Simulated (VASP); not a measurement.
Calculation: PBEsol GGA, VASP's PBE PAW potentials (set 64) (plane waves; VASP).

VASP input:

File KPOINTS:
```
kpoints
0
Gamma
 14 14 14
```

**INCAR**
```
# general
SYSTEM   =  VN
PREC     =  Accurate
ENCUT    =  600
LREAL    =  .FALSE.   # projection in real space or not
LASPH    =  .TRUE.

# electronic loop
EDIFF    =  1E-7
NELM     =  100   # most electronic steps
ALGO     =  Normal   # blocked Davidson
LMAXMIX  =  4   # l cut-off of mixed one-centre charges

# smearing
ISMEAR   =  1
SIGMA    =  0.1   # width (eV)

# functional
GGA      =  PS   # PBEsol

# ions
ISIF     =  2   # forces and stress, cell fixed

# output
LWAVE    =  .FALSE.
LCHARG   =  .FALSE.
```

**POSCAR**
```
VN
1
   -0.0203794953     2.0379495295     2.0379495295
    2.0175700342     0.0000000000     2.0175700342
    2.0379495295     2.0379495295    -0.0203794953
V N
1 1
Direct
  0.0000000000   0.0000000000   0.0000000000
  0.5000000000   0.5000000000   0.5000000000
```

POTCAR, in this order: V_sv N (PBE.64 set). Program: vasp_std.

Output of the run:

### OSZICAR
```
       N       E                     dE             d eps       ncg     rms          rms(c)
DAV:   1     0.160238991907E+03    0.16024E+03   -0.10965E+04 11128   0.175E+03
DAV:   2    -0.173007207783E+02   -0.17754E+03   -0.17176E+03 11888   0.454E+02
DAV:   3    -0.256101726631E+02   -0.83095E+01   -0.81791E+01 12053   0.101E+02
DAV:   4    -0.257472013188E+02   -0.13703E+00   -0.13668E+00 12713   0.119E+01
DAV:   5    -0.257489676948E+02   -0.17664E-02   -0.17641E-02 12398   0.119E+00    0.329E+01
DAV:   6    -0.215835021421E+02    0.41655E+01   -0.30886E+01 14513   0.744E+01    0.938E+00
DAV:   7    -0.207021996165E+02    0.88130E+00   -0.74127E+00 13177   0.356E+01    0.105E+01
DAV:   8    -0.206149853483E+02    0.87214E-01   -0.10272E+00 11821   0.157E+01    0.263E+00
DAV:   9    -0.205589439370E+02    0.56041E-01   -0.14870E-01 12673   0.610E+00    0.368E-01
DAV:  10    -0.205587597693E+02    0.18417E-03   -0.82412E-03 11508   0.111E+00    0.302E-01
DAV:  11    -0.205585109531E+02    0.24882E-03   -0.65676E-04 11478   0.378E-01    0.405E-02
DAV:  12    -0.205585145325E+02   -0.35794E-05   -0.30876E-05 11303   0.581E-02    0.399E-02
DAV:  13    -0.205585113726E+02    0.31599E-05   -0.93337E-06 11518   0.377E-02    0.351E-03
DAV:  14    -0.205585113406E+02    0.31953E-07   -0.19080E-07  8858   0.497E-03
   1 F= -.20558511E+02 E0= -.20558512E+02  d E =0.242428E-05
```

### OUTCAR
```
------------------------ aborting loop because EDIFF is reached ----------------------------------------
  FORCE on cell =-STRESS in cart. coord.  units (eV):
  Direction    XX          YY          ZZ          XY          YZ          ZX
  --------------------------------------------------------------------------------------
  Total       -0.0197722     -0.0095141     -0.0197722      0.0000000      0.0000000      0.2357397
  in kB       -1.8715394     -0.9005607     -1.8715394      0.0000000      0.0000000     22.3139493
  external PRESSURE =      -1.5478798 kB  Pullay stress =       0.0000000 kB
  volume of cell :       16.93
      direct lattice vectors                 reciprocal lattice vectors
    -0.020379495  2.037949530  2.037949530    -0.242915488  0.245344643  0.242915488
     2.017570034  0.000000000  2.017570034     0.247822872 -0.245344643  0.247822872
     2.037949530  2.037949530 -0.020379495     0.242915488  0.245344643 -0.242915488
  FREE ENERGIE OF THE ION-ELECTRON SYSTEM (eV)
  ---------------------------------------------------
  free  energy   TOTEN  =       -20.5585113406 eV

  energy  without entropy=      -20.5585137649  energy(sigma->0) =      -20.55851215
```
(Selected blocks of OUTCAR.)

The compound is VN in the rock salt structure, which distorts at low temperature. This cell was strained or had an atom moved on purpose. The run is not spin-polarised, so no magnetic state was tried. VASP warned that the highest band is occupied, so more bands are needed.
